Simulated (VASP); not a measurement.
Method: vdW-DF2, VASP's PBE PAW potentials (set 64) (plane waves; VASP).

The input files of a VASP run:

POSCAR:
```
NbC
1
    0.0000000000     2.3066088386     2.3066088386
    2.3066088386     0.0000000000     2.3066088386
    2.3066088386     2.3066088386     0.0000000000
Nb C
1 1
Direct
  0.0000000000   0.0000000000   0.0000000000
  0.5000000000   0.5000000000   0.5000000000
```

### KPOINTS
```
Automatic mesh
0
gamma
 14 14 14
```

### INCAR
```
LASPH = .True.   # aspherical one-centre terms
ENCUT = 520
PREC = Accurate
GGA = ML
LREAL = .False.
AGGAC = 0.0
ALGO = Normal
LCHARG = .False.
EDIFF = 1E-7   # SCF stop (eV)
SIGMA = 0.1   # width (eV)
ISIF = 2   # forces and stress, cell fixed
ZAB_VDW = -1.8867
NELM = 100
SYSTEM = NbC
LUSE_VDW = .True.
LMAXMIX = 4   # l cut-off of mixed one-centre charges
LWAVE = .False.
ISMEAR = 1   # Methfessel-Paxton
```

POTCAR, in this order: Nb_sv C (PBE.64 set). Program: vasp_std.

What VASP printed:

**OSZICAR**
```
       N       E                     dE             d eps       ncg     rms          rms(c)
DAV:   1     0.152516695621E+03    0.15252E+03   -0.92585E+03  2496   0.141E+03
DAV:   2    -0.960744298956E+01   -0.16212E+03   -0.15543E+03  2876   0.487E+02
DAV:   3    -0.190530120260E+02   -0.94456E+01   -0.90686E+01  3640   0.946E+01
DAV:   4    -0.196456458200E+02   -0.59263E+00   -0.58901E+00  3796   0.238E+01
DAV:   5    -0.196680904053E+02   -0.22445E-01   -0.22398E-01  3816   0.410E+00    0.135E+01
DAV:   6    -0.151784922433E+02    0.44896E+01   -0.30203E+01  3784   0.428E+01    0.473E+00
DAV:   7    -0.147907349417E+02    0.38776E+00   -0.20708E+00  3816   0.143E+01    0.221E+00
DAV:   8    -0.148042890867E+02   -0.13554E-01   -0.13398E-01  3452   0.442E+00    0.624E-01
DAV:   9    -0.148028614407E+02    0.14276E-02   -0.10901E-02  4008   0.116E+00    0.248E-01
DAV:  10    -0.148037540355E+02   -0.89259E-03   -0.24152E-03  2960   0.586E-01    0.152E-01
DAV:  11    -0.148036730269E+02    0.81009E-04   -0.33638E-04  3808   0.216E-01    0.226E-02
DAV:  12    -0.148036867157E+02   -0.13689E-04   -0.57995E-05  3056   0.765E-02    0.687E-03
DAV:  13    -0.148036867604E+02   -0.44653E-07   -0.77374E-06  4028   0.298E-02    0.235E-03
DAV:  14    -0.148036872398E+02   -0.47944E-06   -0.49047E-07  3232   0.812E-03    0.161E-03
DAV:  15    -0.148036872487E+02   -0.88978E-08   -0.46773E-07  2944   0.632E-03
   1 F= -.14803687E+02 E0= -.14803468E+02  d E =-.657587E-03
```

File OUTCAR:
```
------------------------ aborting loop because EDIFF is reached ----------------------------------------
  FORCE on cell =-STRESS in cart. coord.  units (eV):
  Direction    XX          YY          ZZ          XY          YZ          ZX
  --------------------------------------------------------------------------------------
  Total       -1.0968698     -1.0968698     -1.0968698      0.0000000      0.0000000      0.0000000
  in kB      -71.6001290    -71.6001290    -71.6001290      0.0000000      0.0000000      0.0000000
  external PRESSURE =     -71.6001290 kB  Pullay stress =       0.0000000 kB
  volume of cell :       24.54
      direct lattice vectors                 reciprocal lattice vectors
     0.000000000  2.306608839  2.306608839    -0.216768440  0.216768440  0.216768440
     2.306608839  0.000000000  2.306608839     0.216768440 -0.216768440  0.216768440
     2.306608839  2.306608839  0.000000000     0.216768440  0.216768440 -0.216768440
  FREE ENERGIE OF THE ION-ELECTRON SYSTEM (eV)
  ---------------------------------------------------
  free  energy   TOTEN  =       -14.8036872487 eV

  energy  without entropy=      -14.8030296617  energy(sigma->0) =      -14.80346805
```
(Selected blocks of OUTCAR.)

The compound is NbC in the rock salt structure. This cell is one point of a volume scan, at 1.03 of the reference volume. The electron count is odd and the run is not spin-polarised, which forces a metal.
